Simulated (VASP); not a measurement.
# CHI₂Br: constrained RPA: how the levels kept from screening move one pair's Coulomb integrals

CHI₂Br, molecule in box, 5 atoms in the cell. PBE, constrained RPA for the effective Coulomb interaction; PAW potentials Br_GW, C_GW, I_GW, H_GW (PBE set).

Room added around the molecule (Å): 8; Target states: HOMO and LUMO; Empty bands asked for: 387; Cutoff of the response function (eV): 80.

## Input

INCAR.step1:
```
  ENCUT = 420
  PREC = Accurate
  ISMEAR = -1
  SIGMA = 0.02
  LASPH = T
  EDIFF = 1E-7
  GGA = PE
  ALGO = Normal
  NELM = 150
  LWAVE = T
  LCHARG = F
```

INCAR.step2, as INCAR.step1 but for:
```
- NELM = 150
+ NELM = 40
+ NELMIN = 12
+ NBANDS = 400
+ LOPTICS = T
```

INCAR.step3:
```
  ENCUT = 420
  PREC = Accurate
  ISMEAR = -1
  SIGMA = 0.02
  LASPH = T
  GGA = PE
  ALGO = CRPA
  NBANDS = 400
  ENCUTGW = 80
  PRECFOCK = Fast
  LOCALIZED_BASIS = BLOCH
  LWAVE = F
  LCHARG = F
  NTARGET_STATES = 13 14
```

INCAR.step4, as INCAR.step3 but for:
```
+ NCRPA_BANDS = 13 14
```

INCAR.step5 to INCAR.step6 change the same tag again: NCRPA_BANDS = 12 13 14 15, 11 12 13 14 15 16.

KPOINTS:
```
k-points
0
Gamma
  1 1 1
```

POSCAR:
```
HCI2Br
1.0
   10.9200000000      0.0000000000      0.0000000000
    0.0000000000     10.4900000000      0.0000000000
    0.0000000000      0.0000000000     11.2500000000
Br C I H
1 1 2 1
Direct
    0.4327793100      0.5565014300      0.6445911100
    0.5027701500      0.5322211700      0.4895777700
    0.6335851600      0.3815538600      0.4868488900
    0.3664148400      0.5121258300      0.3554088900
    0.5527518400      0.6184461400      0.4683244500
```

Commands (each step's output is kept before the next begins):
```
cat potpaw_PBE.64/Br_GW/POTCAR potpaw_PBE.64/C_GW/POTCAR potpaw_PBE.64/I_GW/POTCAR potpaw_PBE.64/H_GW/POTCAR > POTCAR
cp INCAR.step1 INCAR
mpirun -np 4 vasp_std > vasp.out
cp INCAR.step2 INCAR
mpirun -np 4 vasp_std > vasp.out
cp INCAR.step3 INCAR
mpirun -np 4 vasp_std > vasp.out
rm WFULL*.tmp
cp INCAR.step4 INCAR
mpirun -np 4 vasp_std > vasp.out
rm WFULL*.tmp
cp INCAR.step5 INCAR
mpirun -np 4 vasp_std > vasp.out
rm WFULL*.tmp
cp INCAR.step6 INCAR
mpirun -np 4 vasp_std > vasp.out
```

## Result

- Smallest screened Coulomb mean in the table (eV): 5.28
- Largest (eV): 5.30

The same integrals with different levels kept from screening:

| Transitions left out of the screening | Number of target states | Screened Coulomb mean (eV) | Screened exchange between states (eV) | Bare exchange between states (eV) |
|---|---|---|---|---|
| nothing | 2 | 5.28 | 0.12 | 0.21 |
| HOMO and LUMO (bands 13 to 14) | 2 | 5.28 | 0.14 | 0.21 |
| HOMO-1 to LUMO+1 (bands 12 to 15) | 2 | 5.29 | 0.14 | 0.21 |
| HOMO-2 to LUMO+2 (bands 11 to 16) | 2 | 5.30 | 0.14 | 0.21 |

Target levels:

| Band | Energy (eV) | Occupation |
|---|---|---|
| 13 | -5.51 | 1.00 |
| 14 | -2.57 | 0.00 |

VASP 6.6.1 took 242 s on 4 cores (Intel Xeon Platinum 8259CL @ 2.50GHz (Skylake/Cascade Lake)), a shared host.
